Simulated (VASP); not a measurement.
# LuSe (I4/mmm) in VASP: further runs

LuSe is run at these levels: PBEsol; tasks: single point.

Everything below comes from runs of VASP 6.6.1. Logs are shortened: lines on timing, memory, paths and dates and some standing lists are left out, and cuts for length are marked.

## (1) The cell of the first run

Symmetry: I4/mmm, No. 139, tetragonal system. The conventional cell has a = 3.794 Å, b = 3.794 Å, c = 5.586 Å, α = 90.00°, β = 90.00°, γ = 90.00°. Within 3.5 Å of Lu (site symmetry 4/mmm) lie 6 Se at 2.68 to 2.79 Å. Se (site symmetry 4/mmm) has 6 Lu at 2.68 to 2.79 Å within 3.5 Å.

## (2) Single point, PBEsol (20.10 Å³/atom)

The input, INCAR:

```
SYSTEM = LuSe
PREC = Accurate ; ENCUT = 520
EDIFF = 1E-6 ; ISMEAR = 0
SIGMA = 0.15 ; LREAL = .False.
LASPH = .True. ; NELM = 100
ALGO = Normal ; ISIF = 2
LWAVE = .False. ; LCHARG = .False.
GGA = PS ; NBANDS = 22
```

The input, KPOINTS:

```
regular mesh
0
Gamma
  16 16 16
  0 0 0
```

The input, POSCAR:

```
LuSe
1.0
    0.0000000000      2.6830235769      2.7927592411
    2.6830235769      0.0000000000      2.7927592411
    2.6830235769      2.6830235769      0.0000000000
Lu Se
1 1
Direct
    0.5000000000      0.5000000000      0.5000000000
    0.0000000000      0.0000000000      0.0000000000
```

Potentials or basis: VASP PAW PBE potentials, release 64 (Lu, Se).

On the command line:

```bash
> cat potpaw_PBE.64/Lu/POTCAR potpaw_PBE.64/Se/POTCAR > POTCAR
> mpirun -np 1 vasp_std > vasp.out
```

OUTCAR:

```text
SYSTEM = LuSe
   PREC = Accurate
   ENCUT = 520
   EDIFF = 1E-6
   ISMEAR = 0
   LREAL = .False.
   LASPH = .True.
   NELM = 100
   ISIF = 2
   GGA = PS

 ion  position               nearest neighbor table
   1  0.500  0.500  0.500-   2 2.68   2 2.68   2 2.68   2 2.68   2 2.79   2 2.79
   2  0.000  0.000  0.000-   1 2.68   1 2.68   1 2.68   1 2.68   1 2.79   1 2.79

  LATTYP: Found a body centered tetragonal cell.
 ALAT       =     3.7943683306
 C/A-ratio  =     1.4720548970

  Lattice vectors:

 A1 = (  -2.6830235769,   0.0000000000,   2.7927592411)
 A2 = (   2.6830235769,   0.0000000000,   2.7927592411)
 A3 = (   0.0000000000,   2.6830235769,  -2.7927592411)

Analysis of symmetry for initial positions (statically):
=====================================================================
 Subroutine PRICEL returns:
 Original cell was already a primitive cell.

 Routine SETGRP: Setting up the symmetry group for a
 body centered tetragonal supercell.

 Subroutine GETGRP returns: Found 16 space group operations
 (whereof 16 operations were pure point group operations)
 out of a pool of 16 trial point group operations.

The static configuration has the point symmetry D_4h.

Analysis of symmetry for dynamics (positions and initial velocities):
=====================================================================
 Subroutine PRICEL returns:
 Original cell was already a primitive cell.

 Routine SETGRP: Setting up the symmetry group for a
 body centered tetragonal supercell.

 Subroutine GETGRP returns: Found 16 space group operations
 (whereof 16 operations were pure point group operations)
 out of a pool of 16 trial point group operations.

The dynamic configuration has the point symmetry D_4h.

 Subroutine INISYM returns: Found 16 space group operations
 (whereof 16 operations are pure point group operations),
 and found     1 'primitive' translations

----------------------------------------------------------------------------------------

                                     Primitive cell

  volume of cell :      40.2080

  direct lattice vectors                    reciprocal lattice vectors
     0.000000000  2.683023577  2.792759241    -0.186356916  0.186356916  0.179034409
     2.683023577  0.000000000  2.792759241     0.186356916 -0.186356916  0.179034409
     2.683023577  2.683023577  0.000000000     0.186356916  0.186356916 -0.179034409

  length of vectors
     3.872740592  3.872740592  3.794368331     0.318608098  0.318608098  0.318608098

  position of ions in fractional coordinates (direct lattice)
     0.500000000  0.500000000  0.500000000
     0.000000000  0.000000000  0.000000000

  ion indices of the primitive-cell ions
   primitive index   ion index
                 1           1
                 2           2

----------------------------------------------------------------------------------------

 KPOINTS: regular mesh

Automatic generation of k-mesh.
 Grid dimensions read from file:
 generate k-points for:   16   16   16

 Generating k-lattice:

  Cartesian coordinates                     Fractional coordinates (reciprocal lattice)
    -0.011647307  0.011647307  0.011189651     0.062500000  0.000000000  0.000000000
     0.011647307 -0.011647307  0.011189651     0.000000000  0.062500000  0.000000000
     0.011647307  0.011647307 -0.011189651     0.000000000  0.000000000  0.062500000

  Length of vectors
     0.019913006  0.019913006  0.019913006

  Shift w.r.t. Gamma in fractional coordinates (k-lattice)
     0.000000000  0.000000000  0.000000000

 Subroutine IBZKPT returns following result:
 ===========================================

 Found    349 irreducible k-points:

 Following reciprocal coordinates:
            Coordinates               Weight
  0.000000  0.000000  0.000000      1.000000
  0.062500  0.000000  0.000000      8.000000
  0.125000  0.000000  0.000000      8.000000
  0.187500  0.000000  0.000000      8.000000
  0.250000  0.000000  0.000000      8.000000
  0.312500  0.000000  0.000000      8.000000
[... 16 lines left out ...]
 -0.125000  0.062500  0.000000      8.000000
 -0.062500  0.062500  0.000000      4.000000
 [... further k-points ...]
   k-points           NKPTS =    349   k-points in BZ     NKDIM =    349   number of bands    NBANDS=     22
   number of dos      NEDOS =    301   number of ions     NIONS =      2
   total plane-waves  NPLWV =  25200
   dimension x,y,z NGX =    30 NGY =   30 NGZ =   28
   dimension x,y,z NGXF=    60 NGYF=   60 NGZF=   56
   ions per type =               1   1
   NGX,Y,Z   is equivalent  to a cutoff of  12.88, 12.88, 12.27 a.u.
   NGXF,Y,Z  is equivalent  to a cutoff of  25.76, 25.76, 24.54 a.u.
 SYSTEM =  LuSe
   PREC   = accura    normal or accurate (medium, high low for compatibility)
   ISTART =      0    job   : 0-new  1-cont  2-samecut
   ICHARG =      2    charge: 1-file 2-atom 10-const
   ISPIN  =      1    spin polarized calculation?
   LNONCOLLINEAR =      F non collinear calculations
   LSORBIT =      F    spin-orbit coupling
   LASPH  =      T    aspherical Exc in radial PAW
   ENCUT  =  520.0 eV  38.22 Ry    6.18 a.u.   7.20  7.20  7.06*2*pi/ulx,y,z
   NELM   =    100;   NELMIN=  2; NELMDL= -5     # of ELM steps
   EDIFF  = 0.1E-05   stopping-criterion for ELM
   LREAL  =      F    real-space projection
   EDIFFG = 0.1E-04   stopping-criterion for IOM
   NSW    =      0    number of steps for IOM
   IBRION =     -1    ionic relax: 0-MD 1-quasi-New 2-CG
   NFREE  =      0    steps in history (QN), initial steepest desc. (CG)
   ISIF   =      2    stress and relaxation
   ISYM   =      2    0-nonsym 1-usesym 2-fastsym
   POTIM  = 0.5000    time-step for ionic-motion
   TEBEG  =    0.0;   TEEND  =   0.0 temperature during run
   PSTRESS=    0.0 pullay stress
   NELECT =      31.0000    total number of electrons
   NUPDOWN=      -1.0000    fix difference up-down
   EMIN   =  10.00;   EMAX   =-10.00  energy-range for DOS
   EFERMI =   0.00;   METHOD = LEGACY
   ISMEAR =     0;   SIGMA  =   0.15  broadening in eV -4-tet -1-fermi 0-gaus
   EFERMI_NEDOS =   21; number of points for ismear=-14 and -15
   IALGO  =     38    algorithm
   IMIX   =      4    mixing-type and parameters
     AMIX     =   0.40;   BMIX     =  1.00
     AMIX_MAG =   1.60;   BMIX_MAG =  1.00
  volume/ion in A,a.u.               =      20.10       135.67
  Fermi-wavevector in a.u.,A,eV,Ry     =   1.501152  2.836765 30.660135  2.253456
  Thomas-Fermi vector in A             =   2.612559
   LORBIT       =      0    0 simple, 1 ext, 2 COOP (PROOUT), +10 PAW based schemes
   GGA     = PS    functional components
   LHFCALC =     F    Hartree Fock is set to
   AEXX    =    0.0000 exact exchange contribution
   IVDW    =     0    specifies the selected vdW correction
   LEPSILON=     F    determine dielectric tensor
   LRPA    =     F    only Hartree local field effects (RPA)
 non-spin polarized calculation
 Gauss-broadening in eV      SIGMA  =   0.15
  energy-cutoff  :      520.00
  volume of cell :       40.21
 maximum number of plane-waves:      1098
 NGX is ok and might be reduce to    30
   NGX = 15   NGY = 15   NGZ = 15

 number of electron      31.0000001 magnetization

 Free energy of the ion-electron system (eV)
  ---------------------------------------------------
  ext. energy  EPLUGINS =         0.00000000
  ---------------------------------------------------
  free energy    TOTEN  =       -11.93958348 eV

  energy without entropy =      -11.92956048  energy(sigma->0) =      -11.93457198

 E-fermi :   6.2553     XC(G=0): -11.6309

 val. band max:        6.2535926469   @ k =  -0.2500   0.3750   0.2500
 cond. band min:       6.2555559780   @ k =  -0.3750   0.3750   0.1250
 fundamental gap:      0.0019633311
 Fermi energy:         6.2552502150

 k-point     1 :       0.0000    0.0000    0.0000
  band No.  band energies     occupation
      1     -50.8660      2.00000
      2     -21.5549      2.00000
      3     -21.5549      2.00000
      4     -21.5504      2.00000
      5      -9.9307      2.00000
      6       0.1504      2.00000
[... 14 lines left out ...]
     21       7.4686      0.00000
     22      12.8804      0.00000

 k-point     2 :       0.0625    0.0000    0.0000
  band No.  band energies     occupation
      1     -50.8657      2.00000
      2     -21.5650      2.00000
      3     -21.5553      2.00000
      4     -21.5523      2.00000
      5      -9.8805      2.00000
      6       0.1395      2.00000
[... 14 lines left out ...]
     21       7.7722      0.00000
     22      13.0847      0.00000

 k-point     3 :       0.1250    0.0000    0.0000
  band No.  band energies     occupation
      1     -50.8649      2.00000
      2     -21.5957      2.00000
      3     -21.5563      2.00000
      4     -21.5556      2.00000
      5      -9.7348      2.00000
      6       0.0970      2.00000
[... 14 lines left out ...]
     21       8.5695      0.00000
     22      13.6526      0.00000

 k-point     4 :       0.1875    0.0000    0.0000
  band No.  band energies     occupation
      1     -50.8636      2.00000
      2     -21.6413      2.00000
      3     -21.5601      2.00000
      4     -21.5579      2.00000
      5      -9.5077      2.00000
      6      -0.0105      2.00000
[... 14 lines left out ...]
     21       9.5869      0.00000
     22      14.3604      0.00000

 k-point     5 :       0.2500    0.0000    0.0000
  band No.  band energies     occupation
      1     -50.8621      2.00000
      2     -21.6943      2.00000
      3     -21.5655      2.00000
      4     -21.5597      2.00000
      5      -9.2229      2.00000
      6      -0.2922      2.00000
[... 417 lines left out ...]
 k-point    22 :      -0.1875    0.0625    0.0000
  band No.  band energies     occupation
      1     -50.8628      2.00000
      2     -21.6672      2.00000
      3     -21.5693      2.00000
      4     -21.5542      2.00000
      5      -9.3621      2.00000
      6      -0.1135      2.00000
[... 14 lines left out ...]
     21      10.4702      0.00000
     22      14.6179      0.00000

 k-point    23 :      -0.1250    0.0625    0.0000
  band No.  band energies     occupation
      1     -50.8642      2.00000
      2     -21.6199      2.00000
      3     -21.5625      2.00000
      4     -21.5534      2.00000
      5      -9.6110      2.00000
      6       0.0510      2.00000
[... 14 lines left out ...]
     21       9.4700      0.00000
     22      14.0783      0.00000

 k-point    24 :      -0.0625    0.0625    0.0000
  band No.  band energies     occupation
      1     -50.8652      2.00000
      2     -21.5842      2.00000
      3     -21.5561      2.00000
      4     -21.5538      2.00000
      5      -9.7898      2.00000
      6       0.1154      2.00000
[... 14 lines left out ...]
     21       8.4911      0.00000
     22      13.4324      0.00000

 [... further k-points ...]

------------------------ aborting loop because EDIFF is reached ----------------------------------------

  FORCE on cell =-STRESS in cart. coord.  units (eV):
  Direction    XX          YY          ZZ          XY          YZ          ZX
  --------------------------------------------------------------------------------------
  -------------------------------------------------------------------------------------
  Total        2.8331906      2.8331906      0.0780664      0.0000000     -0.0000000      0.0000000
  in kB      112.8947909    112.8947909      3.1107286      0.0000000     -0.0000000      0.0000000
  external PRESSURE =      76.3001034 kB  Pullay stress =       0.0000000 kB

 VOLUME and BASIS-vectors are now :
 -----------------------------------------------------------------------------
  energy-cutoff  :      520.00
  volume of cell :       40.21
      direct lattice vectors                 reciprocal lattice vectors
     0.000000000  2.683023577  2.792759241    -0.186356916  0.186356916  0.179034409
     2.683023577  0.000000000  2.792759241     0.186356916 -0.186356916  0.179034409
     2.683023577  2.683023577  0.000000000     0.186356916  0.186356916 -0.179034409

 POSITION                                       TOTAL-FORCE (eV/Angst)
 -----------------------------------------------------------------------------------
      2.68302      2.68302      2.79276         0.000000      0.000000      0.000000
      0.00000      0.00000      0.00000         0.000000      0.000000     -0.000000
 -----------------------------------------------------------------------------------
    total drift:                                0.000000     -0.000000      0.000000

  FREE ENERGIE OF THE ION-ELECTRON SYSTEM (eV)
  ---------------------------------------------------
  free  energy   TOTEN  =       -11.9395834790 eV

  energy  without entropy=      -11.9295604850  energy(sigma->0) =      -11.93457198
```

It took 5.1 min on 1 thread of Intel Xeon Platinum 8259CL at 2.50GHz (Skylake/Cascade Lake), shared host; peak memory 0.44 GiB.

Results:

```yaml
Free_energy: -11.9396 eV
Pressure: 7.6 GPa
Band_gap_on_the_k_mesh: zero (an odd number of electrons rules out a gap without spin polarisation)
```

Levels at points of the mesh, in eV from the Fermi level:
```
           k point  band 12  band 13  band 14  band 15  band 16  band 17  band 18  band 19  band 20  band 21
(0.00, 0.00, 0.00)    -5.87    -2.88    -2.74    -2.74    -0.60    -0.19    -0.19     0.24     0.81     1.21
(0.50, 0.00, 0.00)    -5.87    -5.87    -5.39    -5.37     1.76     2.84     2.85     3.03     5.65     6.14
(0.50, 0.50, 0.00)    -5.91    -5.87    -3.82    -3.82    -2.68     1.62     2.00     4.11     4.11     4.67
(0.50, 0.00, 0.50)    -5.90    -5.87    -4.04    -4.04    -2.68     1.42     2.21     3.87     4.25     4.85
```

Caveat: the stress differs along the axes, from 0 to 11 GPa; the PAW data sets were made with another functional, which shifts forces and pressure a little; spin-orbit coupling is left out, which moves the levels of the heavy elements; an odd number of electrons without spin polarisation forces a metal; a magnetic or distorted state may lie lower.

## (3) Single point, PBEsol (20.10 Å³/atom)

The input, INCAR:

```
ALGO = Normal
EDIFF = 1E-7
ENCUT = 520
GGA = PS
ISIF = 2
ISMEAR = 0
LASPH = True
LCHARG = False
LREAL = False
LWAVE = False
NBANDS = 22
NELM = 60
PREC = Accurate
SIGMA = 0.15
```

The input, KPOINTS:

```
k-points
0
Gamma
  16 16 16
```

The input, POSCAR:

```
LuSe
1.0
    0.0000000000      2.6651356560      2.8303740667
    2.6651356560      0.0000000000      2.8303740667
    2.6651356560      2.6651356560      0.0000000000
Lu Se
1 1
Direct
    0.5000000000      0.5000000000      0.5000000000
    0.0000000000      0.0000000000      0.0000000000
```

Potentials or basis: VASP PAW PBE potentials, release 64 (Lu, Se).

On the command line:

```bash
> cat potpaw_PBE.64/Lu/POTCAR potpaw_PBE.64/Se/POTCAR > POTCAR
> mpirun -np 1 vasp_std > vasp.out
```

It took 6 min on 1 thread of Intel Xeon Platinum 8259CL at 2.50GHz (Skylake/Cascade Lake), shared host; peak memory 0.44 GiB.

Results (log left out):

| Item | Value |
| --- | --- |
| Free energy | -11.8943 eV |
| Pressure | 8.3 GPa |
| Band gap on the k mesh | zero (an odd number of electrons rules out a gap without spin polarisation) |

Stress tensor (GPa, compression positive):
```
13.59  0.00  0.00
 0.00 13.59  0.00
 0.00  0.00 -2.33
```

Levels at points of the mesh, in eV from the Fermi level:
```csv
k point,band 14,band 15,band 16,band 17,band 18,band 19
"(0.00, 0.00, 0.00)",-2.71,-2.71,-0.73,-0.12,-0.12,-0.01
"(0.50, 0.00, 0.00)",-5.41,-5.38,1.74,2.81,2.86,3.08
"(0.50, 0.50, 0.00)",-3.74,-3.74,-2.68,1.68,1.96,4.10
"(0.50, 0.00, 0.50)",-4.07,-4.06,-2.68,1.35,2.28,3.73
```

Caveat: the stress differs along the axes, from -2 to 14 GPa; the PAW data sets were made with another functional, which shifts forces and pressure a little; spin-orbit coupling is left out, which moves the levels of the heavy elements; an odd number of electrons without spin polarisation forces a metal; a magnetic or distorted state may lie lower.

## (4) Single point, PBEsol (20.10 Å³/atom)

The input, INCAR:

```
SYSTEM = LuSe
PREC = Accurate
ENCUT = 520
EDIFF = 1E-7
ISMEAR = 0
SIGMA = 0.15
LREAL = .False.
LASPH = .True.
NELM = 100
ALGO = Normal
ISIF = 2
LWAVE = .False.
LCHARG = .False.
GGA = PS
NBANDS = 22
```

The input, KPOINTS:

```
Automatic mesh
0
Gamma
  16 16 16
  0 0 0
```

The input, POSCAR:

```
LuSe
1.0
    0.0000000000      2.7373012294      2.6831026651
    2.7373012294      0.0000000000      2.6831026651
    2.7373012294      2.7373012294      0.0000000000
Lu Se
1 1
Direct
    0.5000000000      0.5000000000      0.5000000000
    0.0000000000      0.0000000000      0.0000000000
```

On the command line:

```bash
> cat potpaw_PBE.64/Lu/POTCAR potpaw_PBE.64/Se/POTCAR > POTCAR
> mpirun -np 1 vasp_std > vasp.out
```

It took 7.2 min on 1 thread of Intel Xeon Platinum 8259CL at 2.50GHz (Skylake/Cascade Lake), shared host; peak memory 0.45 GiB.

Results (log left out):

* Free energy: -11.9672 eV
* Pressure: 7.3 GPa
* Band gap on the k mesh: zero (an odd number of electrons rules out a gap without spin polarisation)

Stress tensor (GPa, compression positive):
```
 5.33  0.00  0.00
 0.00  5.33  0.00
 0.00  0.00 11.23
```

Levels at points of the mesh, in eV from the Fermi level:
```
           k point  band 13  band 14  band 15  band 16  band 17  band 18  band 19  band 20
(0.00, 0.00, 0.00)    -2.81    -2.81    -2.73    -0.39    -0.39    -0.19     0.57     0.63
(0.50, 0.00, 0.00)    -5.86    -5.37    -5.36     1.77     2.84     2.90     2.97     5.75
(0.50, 0.50, 0.00)    -5.87    -4.04    -4.04    -2.68     1.48     2.15     4.08     4.08
(0.50, 0.00, 0.50)    -5.87    -3.93    -3.92    -2.67     1.52     2.10     4.03     4.19
```

Caveat: the stress differs along the axes, from 5 to 11 GPa; the PAW data sets were made with another functional, which shifts forces and pressure a little; spin-orbit coupling is left out, which moves the levels of the heavy elements; an odd number of electrons without spin polarisation forces a metal; a magnetic or distorted state may lie lower.

[end of part 1 of 2]
